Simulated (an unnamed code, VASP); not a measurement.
# SnSe2 in two plane-wave programs

Wanted: the spread between two codes on one cell, functional and k mesh. The cell is taken from a series of runs on this material, whose earlier steps may have relaxed, scaled, displaced or heated it; both programs get it as it stands.

Program: the unnamed code. Level of theory: plane waves, with VASP 6.6.1 beside it; LDA. Results are calculated unless marked as measured.

### Step 1. Starting point

The cell holds 3 atoms: 1 Sn and 2 Se. Its edges and angles: a = 3.770 Å, b = 3.770 Å, c = 29.927 Å, α = 90.0°, β = 90.0°, γ = 120.0°. Vacuum lies along c.

### Step 2. VASP: zone-centre phonons, LDA

Second derivatives magnify differences that forces hide, and they need a tight electronic threshold.

Lines of VASP's logs that name or quote its potential files are left out.

INCAR reads:

```
SYSTEM = SnSe2
PREC = Accurate
ENCUT = 500
EDIFF = 1E-08
NELM = 120
ISMEAR = 0
SIGMA = 0.01
LREAL = .FALSE.
ALGO = Normal
GGA = PW92
NBANDS = 19
LORBIT = 11
LWAVE = .FALSE.
LCHARG = .FALSE.
ISIF = 2
IBRION = 8
LEPSILON = .TRUE.
LASPH = .TRUE.
GGA_COMPAT = .FALSE.
EFERMI = MIDGAP
NELMDL = -8
KPAR = 2
```

POSCAR reads:

```
SnSe2
1.0
    3.7695304131      0.0000000000      0.0000000000
   -1.8847652065      3.2645090981      0.0000000000
    0.0000000000      0.0000000000     29.9272000000
Sn Se
1 2
Direct
    0.0000000000      0.0000000000      0.3341441899
    0.3333333333      0.6666666667      0.3868853040
    0.6666666667      0.3333333333      0.2814030758
```

KPOINTS reads:

```
Automatic mesh
0
Gamma
9 9 1
0 0 0
```

The projector-augmented-wave data sets are Sn_d and Se (LDA family, release 64).

On the command line:

```
> mpirun -np 2 vasp_std
```

Numbers of over 12 decimals in the logs are rounded to 6 here.

The program printed:

```text
[banner, memory and clock lines left out]
running    2 mpi-ranks, on    1 nodes
 distrk:  each k-point on    1 cores,    2 groups
 distr:  one band on    1 cores,    1 groups

 POSCAR found type information on POSCAR SnSe
 POSCAR found :  2 types and       3 ions
|                                                                             |
|               ----> ADVICE to this user running VASP <----                  |
|                                                                             |
|     You enforced a specific xc type in the INCAR file but a different       |
|     [... a line on the potential file left out ...]
|     I HOPE YOU KNOW WHAT YOU ARE DOING!                                     |
|                                                                             |

 LDA part: xc-table for (Slater(with rela. corr.)+PW92), standard interpolation
 POSCAR, INCAR and KPOINTS ok, starting setup
 FFT: planning ... GRIDC
 FFT: planning ... GRID_SOFT
 FFT: planning ... GRID
 WAVECAR not read
 entering main loop
       N       E                     dE             d eps       ncg     rms          rms(c)
DAV:   1     0.179593093713E+03    0.17959E+03   -0.10307E+04   552   0.994E+02
DAV:   2     0.711880237454E+01   -0.17247E+03   -0.16919E+03   615   0.219E+02
DAV:   3    -0.133004369597E+02   -0.20419E+02   -0.20365E+02   567   0.894E+01
DAV:   4    -0.139295399108E+02   -0.62910E+00   -0.62805E+00   653   0.187E+01
DAV:   5    -0.139426841020E+02   -0.13144E-01   -0.13143E-01   659   0.269E+00
DAV:   6    -0.139429899367E+02   -0.30583E-03   -0.30583E-03   636   0.335E-01
DAV:   7    -0.139429940990E+02   -0.41624E-05   -0.41623E-05   681   0.408E-02
DAV:   8    -0.139429942029E+02   -0.10390E-06   -0.10368E-06   650   0.560E-03    0.524E+00
DAV:   9    -0.136648408534E+02    0.27815E+00   -0.53643E-01   696   0.776E+00    0.334E+00
DAV:  10    -0.136266501154E+02    0.38191E-01   -0.23289E-01   594   0.313E+00    0.447E-01
DAV:  11    -0.136218428152E+02    0.48073E-02   -0.26395E-02   626   0.168E+00    0.277E-01
DAV:  12    -0.136217677643E+02    0.75051E-04   -0.21006E-03   518   0.281E-01    0.631E-02
DAV:  13    -0.136218139558E+02   -0.46191E-04   -0.14770E-04   652   0.109E-01    0.300E-02
DAV:  14    -0.136219196077E+02   -0.10565E-03   -0.62626E-05   541   0.404E-02    0.100E-02
[...]
DAV:  21    -0.136222276397E+02   -0.24399E-05   -0.75730E-08   526   0.126E-03    0.628E-04
DAV:  22    -0.136222297042E+02   -0.20646E-05   -0.31630E-08   475   0.755E-04    0.256E-04
DAV:  23    -0.136222310064E+02   -0.13021E-05   -0.17100E-08   437   0.425E-04    0.314E-04
DAV:  24    -0.136222317089E+02   -0.70255E-06   -0.81986E-09   475   0.273E-04    0.893E-05
DAV:  25    -0.136222319408E+02   -0.23192E-06   -0.66883E-10   511   0.204E-04    0.104E-04
DAV:  26    -0.136222320274E+02   -0.86616E-07    0.99899E-10   477   0.114E-04    0.230E-05
DAV:  27    -0.136222320409E+02   -0.13510E-07    0.15948E-09   462   0.449E-05    0.520E-06
DAV:  28    -0.136222320491E+02   -0.81800E-08    0.15844E-09   435   0.460E-05
   1 F= -.13622232E+02 E0= -.13622232E+02  d E =0.000000E+00
 Linear response reoptimize wavefunctions to high precision
DAV:   1    -0.136222320509E+02   -0.17499E-08    0.16242E-09   438   0.242E-05
DAV:   2    -0.136222320507E+02    0.14552E-09    0.16321E-09   331   0.976E-06
DAV:   3    -0.136222320508E+02   -0.52751E-10    0.16299E-09   321   0.525E-06
 Linear response G [H, r] |phi>, progress :
  Direction:   1
       N       E                     dE             d eps       ncg     rms
RMM:   1    -0.531863633780E+02   -0.53186E+02    0.10851E+03   589   0.300E+02
RMM:   2    -0.821738235472E+02   -0.28987E+02   -0.60814E+01   928   0.434E+01
RMM:   3    -0.825203780946E+02   -0.34655E+00   -0.15377E+00   945   0.105E+01
RMM:   4    -0.825666785590E+02   -0.46300E-01   -0.20238E-01   996   0.331E+00
RMM:   5    -0.825719706528E+02   -0.52921E-02   -0.29862E-02  1032   0.128E+00
RMM:   6    -0.825741139383E+02   -0.21433E-02   -0.76770E-03  1014   0.446E-01
RMM:   7    -0.825742753127E+02   -0.16137E-03   -0.15376E-03  1052   0.179E-01
RMM:   8    -0.825743289385E+02   -0.53626E-04   -0.51617E-04  1037   0.653E-02
RMM:   9    -0.825743077584E+02    0.21180E-04    0.15510E-03  1037   0.270E-02
[...]
RMM:   9    -0.235518035485E+01   -0.25421E-04    0.28353E-06  2023   0.570E-03    0.747E-04
RMM:  10    -0.235519817472E+01   -0.17820E-04   -0.18318E-07  1988   0.229E-03    0.154E-04
RMM:  11    -0.235520216676E+01   -0.39920E-05    0.35184E-07  2093   0.825E-04    0.681E-05
RMM:  12    -0.235520263727E+01   -0.47051E-06    0.56898E-07  1988   0.329E-04    0.276E-05
RMM:  13    -0.235520338427E+01   -0.74699E-06    0.14566E-08  1529   0.140E-04    0.138E-05
RMM:  14    -0.235520314563E+01    0.23863E-06    0.66084E-08  1044   0.734E-05    0.529E-06
 change of polarisation eV/A/(eV/A) component  2 :    -1.108     4.488     0.000
 dielectric tensor                  component  2 :    -0.545     3.205     0.000
 Linear response to external field, progress :
  Direction:   3
       N       E                     dE             d eps       ncg     rms          rms(c)
RMM:   1    -0.897962011970E+00   -0.89796E+00   -0.35929E-01   846   0.870E+00
RMM:   2    -0.145987213755E+01   -0.56191E+00   -0.20080E-01   872   0.208E+00    0.289E+00
[...]
RMM:   3    -0.216132473258E+00    0.31842E-04   -0.11954E-03  1835   0.238E-01    0.373E-02
RMM:   4    -0.215960243601E+00    0.17223E-03   -0.10683E-04  1894   0.753E-02    0.173E-02
RMM:   5    -0.215892500577E+00    0.67743E-04   -0.16977E-05  1877   0.288E-02    0.473E-03
RMM:   6    -0.215895589741E+00   -0.30892E-05   -0.20224E-06  2024   0.107E-02    0.224E-03
RMM:   7    -0.215902996278E+00   -0.74065E-05   -0.48476E-07  1988   0.426E-03    0.207E-04
RMM:   8    -0.215901562240E+00    0.14340E-05   -0.10961E-07  2016   0.178E-03    0.220E-04
RMM:   9    -0.215902116169E+00   -0.55393E-06    0.33146E-08  1979   0.796E-04    0.487E-05
RMM:  10    -0.215902057553E+00    0.58616E-07    0.22957E-08  2108   0.359E-04    0.159E-05
RMM:  11    -0.215902059830E+00   -0.22770E-08    0.86532E-09  2096   0.175E-04    0.644E-06
 first order change of Fermi-energy   0.57993E-04
 force on displaced ion       1 direction 1 :  -5.662   0.000   0.000
 Born effective charge ion    1 direction 1 :   4.874   0.000   0.000
 Linear response progress:
  Degree of freedom:   2/  4
       N       E                     dE             d eps       ncg     rms          rms(c)
RMM:   1    -0.241087758355E+00   -0.24109E+00    0.91190E-01   574   0.140E+01
RMM:   2    -0.245279373143E+00   -0.41916E-02   -0.16578E-02   811   0.921E-01    0.116E-01
RMM:   3    -0.244259690046E+00    0.10197E-02   -0.14607E-03   883   0.280E-01    0.718E-02
RMM:   4    -0.243825040325E+00    0.43465E-03   -0.25298E-04   897   0.108E-01    0.380E-02
RMM:   5    -0.243462550646E+00    0.36249E-03   -0.13504E-04   891   0.774E-02    0.104E-02
RMM:   6    -0.243447281917E+00    0.15269E-04   -0.19908E-05   957   0.270E-02    0.581E-03
RMM:   7    -0.243494699912E+00   -0.47418E-04   -0.50013E-06   911   0.117E-02    0.170E-03
RMM:   8    -0.243489937506E+00    0.47624E-05   -0.34900E-07   911   0.451E-03    0.993E-04
RMM:   9    -0.243498157435E+00   -0.82199E-05   -0.17446E-07   940   0.205E-03    0.158E-04
RMM:  10    -0.243498955491E+00   -0.79806E-06    0.14450E-07   942   0.830E-04    0.175E-04
RMM:  11    -0.243499908982E+00   -0.95349E-06   -0.18291E-06   883   0.858E-04    0.152E-04
RMM:  12    -0.243499539125E+00    0.36986E-06   -0.10242E-06   935   0.298E-04    0.128E-04
RMM:  13    -0.243498259483E+00    0.12796E-05   -0.83318E-07   920   0.254E-04    0.234E-05
RMM:  14    -0.243498156089E+00    0.10339E-06   -0.22852E-07   976   0.980E-05    0.218E-05
RMM:  15    -0.243498302402E+00   -0.14631E-06   -0.41224E-08   914   0.668E-05    0.920E-06
RMM:  16    -0.243498265605E+00    0.36797E-07    0.13586E-08   917   0.263E-05    0.860E-06
RMM:  17    -0.243498347875E+00   -0.82270E-07    0.16590E-08   895   0.318E-05    0.515E-06
RMM:  18    -0.243498352047E+00   -0.41714E-08    0.75730E-08   929   0.146E-05    0.484E-06
 first order change of Fermi-energy   0.23072E-03
 force on displaced ion       1 direction 3 :  -0.000   0.000 -17.196
 Born effective charge ion    1 direction 3 :   0.000   0.000   0.347
 Linear response progress:
  Degree of freedom:   3/  4
       N       E                     dE             d eps       ncg     rms          rms(c)
RMM:   1    -0.791996489057E-01   -0.79200E-01    0.60293E-02  3589   0.145E+00
RMM:   2    -0.786997938327E-01    0.49986E-03   -0.24170E-03  2648   0.294E-01    0.884E-02
RMM:   3    -0.788811176766E-01   -0.18132E-03   -0.29356E-04  2948   0.907E-02    0.447E-02
RMM:   4    -0.791016719367E-01   -0.22055E-03   -0.59020E-05  3002   0.469E-02    0.753E-03
RMM:   5    -0.791274495918E-01   -0.25778E-04   -0.57825E-06  3253   0.150E-02    0.373E-03
RMM:   6    -0.791186512617E-01    0.87983E-05   -0.74111E-07  3157   0.448E-03    0.126E-03
RMM:   7    -0.791208441419E-01   -0.21929E-05   -0.12888E-07  3236   0.154E-03    0.464E-04
RMM:   8    -0.791211356260E-01   -0.29148E-06   -0.35112E-09  3323   0.479E-04    0.742E-05
RMM:   9    -0.791211096684E-01    0.25958E-07    0.46664E-07  3360   0.184E-04    0.382E-05
RMM:  10    -0.791209826154E-01    0.12705E-06    0.60339E-08  3313   0.724E-05    0.507E-06
RMM:  11    -0.791210024690E-01   -0.19854E-07   -0.27996E-08  3359   0.289E-05    0.225E-06
RMM:  12    -0.791210006701E-01    0.17990E-08    0.26733E-08  3273   0.132E-05    0.128E-06
 first order change of Fermi-energy  -0.27536E-04
 force on displaced ion       2 direction 1 :  -3.228  -0.000  -0.000
 Born effective charge ion    2 direction 1 :  -2.479   0.000  -0.000
 Linear response progress:
  Degree of freedom:   4/  4
       N       E                     dE             d eps       ncg     rms          rms(c)
RMM:   1    -0.118076138922E+00   -0.11808E+00    0.61544E-02  1022   0.156E+00
RMM:   2    -0.116009903118E+00    0.20662E-02   -0.25602E-03   822   0.266E-01    0.102E-01
RMM:   3    -0.115754012036E+00    0.25589E-03   -0.31029E-04   885   0.968E-02    0.463E-02
RMM:   4    -0.115682871745E+00    0.71140E-04   -0.66892E-05   906   0.459E-02    0.240E-02
RMM:   5    -0.115656864671E+00    0.26007E-04   -0.27596E-05   897   0.279E-02    0.771E-03
RMM:   6    -0.115645668084E+00    0.11197E-04   -0.23337E-06   950   0.957E-03    0.304E-03
RMM:   7    -0.115644359537E+00    0.13085E-05   -0.63131E-07   895   0.385E-03    0.681E-04
RMM:   8    -0.115647062560E+00   -0.27030E-05   -0.15432E-07   860   0.146E-03    0.353E-04
RMM:   9    -0.115649544136E+00   -0.24816E-05   -0.46628E-07   899   0.962E-04    0.253E-04
RMM:  10    -0.115650250896E+00   -0.70676E-06   -0.96213E-07   905   0.425E-04    0.112E-04
RMM:  11    -0.115652371261E+00   -0.21204E-05   -0.61682E-08   901   0.608E-04    0.819E-05
RMM:  12    -0.115652837743E+00   -0.46648E-06    0.80173E-07   941   0.257E-04    0.362E-05
RMM:  13    -0.115653066140E+00   -0.22840E-06   -0.77002E-08   929   0.174E-04    0.371E-05
RMM:  14    -0.115653022299E+00    0.43841E-07    0.71727E-08   963   0.888E-05    0.106E-05
RMM:  15    -0.115653040955E+00   -0.18656E-07   -0.26540E-07   914   0.748E-05    0.883E-06
RMM:  16    -0.115653064486E+00   -0.23531E-07    0.14241E-07   926   0.401E-05    0.487E-06
RMM:  17    -0.115653080797E+00   -0.16310E-07    0.53601E-08   941   0.222E-05    0.306E-06
RMM:  18    -0.115653077067E+00    0.37292E-08   -0.28661E-08   918   0.210E-05    0.184E-06
 first order change of Fermi-energy   0.39568E+00
 force on displaced ion       2 direction 3 :   0.000  -0.000  -9.449
 Born effective charge ion    2 direction 3 :  -0.000   0.000  -0.173
 Born effective charges drift removed
 Linear response finished
```

(Continued in part 2 of 3.)

[Lines on the potential files, build, host, timing and source positions are cut from VASP's logs without a mark.]

[Logs are printed without paths, hosts, clocks, repeated set-up lines and the standing remarks that a program may print on its own settings, such as how far it seeks lower states.]

[Hosts, paths, dates, database ids (printed as entryN), source tags and the programs' standing remarks are cut or masked in the printed files.]

[VASP runs that did not converge can be left out without a line of their own.]
